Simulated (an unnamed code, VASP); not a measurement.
# Cross-check of Al11In11B10As32 (random zinc-blende (B, In, Al)As solid solution) between VASP and the unnamed code, part 3 of 3

One calculation is typed for both programs; each brings its own data sets. How far apart do they land? Of the first pair: The structure shown is the end of the unnamed-code relaxation below.

VASP 6.6.1 and the unnamed code.

So far. Step 6 (VASP: single point, PBE, relaxed atoms in a fixed cell …): The run ends at a pressure of -0.50 GPa, with forces up to 0.039 eV/Å.

## 9. VASP: single point, PBE, start cell, pair 3

Level of this step: PBE; plane waves and PAW (B, As, Al, In_d) (VASP).

The same cell, functional, mesh and smearing now go to VASP, with its own data sets.

INCAR

```
SYSTEM = Al11In11B10As32
PREC = Accurate
ENCUT = 420
EDIFF = 1E-06
NELM = 120
ISMEAR = -1
SIGMA = 0.025
LREAL = Auto
ALGO = Normal
GGA = PE
NBANDS = 232
LORBIT = 11
LWAVE = .FALSE.
LCHARG = .FALSE.
ISIF = 2
LASPH = .TRUE.
GGA_COMPAT = .FALSE.
EFERMI = MIDGAP
NCORE = 2
```

POSCAR

```
Al11In11B10As32
1.0
   11.1288700000      0.1305500000     -0.0050500000
    0.1318600000     11.2597200000      0.0217400000
   -0.0048300000      0.0216900000     11.1557700000
B As Al In
10 32 11 11
Direct
    0.0004593372      0.0185679033      0.0124777271
    0.2624284027      0.0152667814      0.2369888733
    0.2484699675      0.2303920784      0.0143823375
    0.0077801539      0.2361569474      0.7710095527
    0.2519202678      0.4730308330      0.2405292066
    0.4946592622      0.0181791684      0.0198195924
    0.4925756904      0.2324293778      0.2399506706
    0.7427068432      0.0164433760      0.2393643102
    0.7548404262      0.2343702304      0.0051826755
    0.5082159143      0.0069613855      0.4734514202
    0.1378133772      0.1172885369      0.1185974706
    0.1372933282      0.3737931679      0.3536167443
    0.3867680801      0.1162195548      0.3553610881
    0.3573195583      0.3427186428      0.1353607828
    0.1053690436      0.1360109432      0.6361887378
    0.1394589139      0.3301073953      0.8795204394
    0.3744493359      0.1254791894      0.9200138629
    0.3583898256      0.3720598147      0.6280715081
    0.1543376009      0.5994929061      0.1350374227
    0.1476137325      0.9148932303      0.3544224801
    0.3517219293      0.5944858101      0.3429662026
    0.3726331735      0.9108823629      0.1232079198
    0.1320508052      0.6412080557      0.6471921699
    0.0951676598      0.8850458947      0.9131812236
    0.3691823619      0.6387297422      0.8706865045
    0.4111987216      0.8901727385      0.5911581359
    0.6220863229      0.1257825663      0.1249494228
    0.6030881936      0.3516194327      0.3425762084
    0.8668143291      0.1086143083      0.3490405537
    0.8560798821      0.3462967295      0.1168538534
    0.6059112779      0.1047102609      0.6035068356
    0.6544399504      0.3475174697      0.8904315786
    0.8873578139      0.1313785459      0.8930288978
    0.9017696232      0.3511200439      0.6574732705
    0.6336007927      0.6268040881      0.1265509206
    0.6356517869      0.9085305882      0.3695539247
    0.8586260313      0.6200707559      0.3726731300
    0.8733277747      0.9226127526      0.1256706354
    0.6348583119      0.6242125469      0.6344282514
    0.5893890553      0.9149885291      0.8870731975
    0.8737077765      0.6273060754      0.8689112979
    0.8729985800      0.8822816281      0.6263689409
    0.0027239831      0.2399575392      0.2392660551
    0.9976578927      0.0066485184      0.4930985162
    0.2484320005      0.2420285276      0.4930267370
    0.2509309453      0.7597589412      0.0123568379
    0.9957366595      0.7640778522      0.7608992851
    0.2439714704      0.4934041144      0.7633633044
    0.7432878092      0.0105674932      0.7550374260
    0.7428519977      0.4843519006      0.2422263629
    0.5036178331      0.7637964503      0.7477420505
    0.7607836664      0.4853360967      0.7575443695
    0.7461371634      0.7594836887      0.4987604457
    0.2543673158      0.9945915338      0.7593435626
    0.0049000997      0.4822336302      0.9979087940
    0.0065323488      0.7582468981      0.2443263621
    0.0105007591      0.4997114561      0.5079783199
    0.2563895472      0.7531313236      0.4831958432
    0.4963880668      0.2383056619      0.7580226192
    0.7539626515      0.2460714486      0.4967526148
    0.4969831588      0.4850587224      0.0043084958
    0.4945028580      0.7595903601      0.2520923025
    0.7475403869      0.7775014194      0.9940212283
    0.4973602621      0.4953840839      0.4925560512
```

KPOINTS

```
Automatic mesh
0
Gamma
1 1 1
0 0 0
```

PAW data sets: B, As, Al and In_d (PBE family, release 64).

On the command line:

```console
> mpirun -np 8 vasp_gam
```

Numbers of over 12 decimals in the logs are rounded to 6 here.

Log:

```text
[... set-up lines as in an earlier step ...]
 entering main loop
       N       E                     dE             d eps       ncg     rms          rms(c)
DAV:   1     0.383580988533E+04    0.38358E+04   -0.13844E+05   464   0.146E+03
DAV:   2     0.482776662102E+03   -0.33530E+04   -0.32098E+04   504   0.379E+02
DAV:   3    -0.220931635936E+03   -0.70371E+03   -0.64920E+03   552   0.187E+02
DAV:   4    -0.293392521228E+03   -0.72461E+02   -0.70871E+02   608   0.573E+01
[...]
DAV:  36    -0.286399407101E+03    0.38443E-05   -0.48896E-06   472   0.759E-03    0.408E-02
DAV:  37    -0.286399404793E+03    0.23081E-05   -0.11203E-05   496   0.881E-03    0.531E-03
DAV:  38    -0.286399405115E+03   -0.32171E-06   -0.15977E-06   312   0.301E-03
   1 F= -.28639941E+03 E0= -.28639935E+03  d E =-.120066E-03
```

Parts of OUTCAR (step 9):

```text
  Total        1.9699339      2.0255884      1.7826654    -12.9440690      0.0385795      0.0875954
  in kB        2.2581117      2.3219077      2.0434480    -14.8376315      0.0442233      0.1004095
  external PRESSURE =       2.2078225 kB  Pullay stress =       0.0000000 kB

 POSITION                                       TOTAL-FORCE (eV/Angst)
 -----------------------------------------------------------------------------------
      0.00750      0.20940      0.13960        -0.016408      0.002332      0.038227
      2.92140      0.21130      2.64280        -0.025065      0.031336      0.080072
      2.79550      2.62690      0.16420        -0.053322      0.028764      0.081391
      0.11400      2.67680      8.60630         0.008483     -0.004880      0.089104
      2.86480      5.36430      2.69230         0.025504     -0.034250      0.105024
      5.50730      0.26970      0.21900         0.046576     -0.027536      0.124003
      5.51130      2.68660      2.67940        -0.025209     -0.015901     -0.002381
      8.26650      0.28730      2.66690         0.016014      0.034713      0.065136
      8.43140      2.73760      0.05910         0.073466     -0.002313      0.063586
      5.65450      0.15500      5.27930        -0.020993      0.020871      0.050248
      1.54860      1.34120      1.32490         0.073378     -0.021581     -0.050991
      1.57550      4.23440      3.95230        -0.026962     -0.000851     -0.130270
      4.31790      1.36680      3.96490        -0.004835      0.021497     -0.002612
      4.02110      3.90850      1.51570         0.039585      0.022592     -0.036091
[...]
-----------------------------------------------------------------------------------
    total drift:                               -0.009120     -0.000001      0.030788

  FREE ENERGIE OF THE ION-ELECTRON SYSTEM (eV)
  ---------------------------------------------------
  free  energy   TOTEN  =      -286.3994051150 eV

  energy  without entropy=     -286.3992850491  energy(sigma->0) =     -286.39934508

[... 1 part as in an earlier step ...]

[... 1 further part left out ...]
```

The run ends at a pressure of 0.22 GPa, with forces up to 0.20 eV/Å.

## 10. Comparison

What differs besides the data sets and the points named for the pairs above, as far as they apply: the data sets hold 686 valence electrons in the unnamed code (on its PAW soft_1 files) and 366 in VASP. Total energies have different zeros and are not compared.

Forces on 10 of the 64 atoms, those with the largest forces and the largest differences (eV/Å; atoms numbered as in POSCAR):

```
atom         unnamed x, y, z            VASP x, y, z
  B9     0.079, 0.026, 0.059    0.073, -0.002, 0.064
As12   -0.013, 0.007, -0.150  -0.027, -0.001, -0.130
As17  -0.005, -0.008, -0.107  -0.005, -0.006, -0.142
As18   -0.013, 0.016, -0.205   -0.009, 0.013, -0.200
As35    0.008, 0.011, -0.189   -0.001, 0.024, -0.193
As41    0.012, 0.001, -0.195    0.006, 0.001, -0.191
Al47   -0.057, -0.011, 0.190   -0.055, -0.007, 0.195
Al50   -0.011, -0.050, 0.192   -0.005, -0.049, 0.196
In59     0.027, 0.003, 0.195    0.029, -0.001, 0.197
In64    0.012, -0.010, 0.197    0.014, -0.009, 0.195
```

The forces differ by 8.1 meV/Å r.m.s., which is 10.1 % of the r.m.s. force of 0.081 eV/Å (both taken over all components).

## 11. Outcome

```yaml
difference_in_gap_on_the_k_mesh_single_point_pbe_relaxed_atoms_in_a_fixed_cell_pair_1: 0.0031 eV
r_m_s_force_difference_single_point_pbe_relaxed_atoms_in_a_fixed_cell_pair_1: 8.0 meV/Å
difference_in_gap_on_the_k_mesh_single_point_pbe_relaxed_atoms_in_a_fixed_cell_pair_2: 0.0021 eV
r_m_s_force_difference_single_point_pbe_relaxed_atoms_in_a_fixed_cell_pair_2: 7.4 meV/Å
r_m_s_force_difference_single_point_pbe_start_cell_pair_3: 8.1 meV/Å
```

**Reading.** The r.m.s. force difference is 8.1 meV/Å (single point, PBE, start cell, pair 3), within the 12 meV/Å picked in this series as the mark of a large difference. The data sets hold unlike numbers of valence electrons (686 in the unnamed code and 366 in VASP), so part of the differences may come from the potentials. 9 further pairs of this series are not shown here. Such differences can come from data sets, numerical settings and the points named under the comparisons, not from the functional's error against experiment.

[Lines on the potential files, build, host, timing and source positions are cut from VASP's logs without a mark.]

[Logs are printed without paths, hosts, clocks, repeated set-up lines and the standing remarks that a program may print on its own settings, such as how far it seeks lower states.]

[Hosts, paths, dates, database ids (printed as entryN), source tags and the programs' standing remarks are cut or masked in the printed files.]

[VASP runs that did not converge can be left out without a line of their own.]
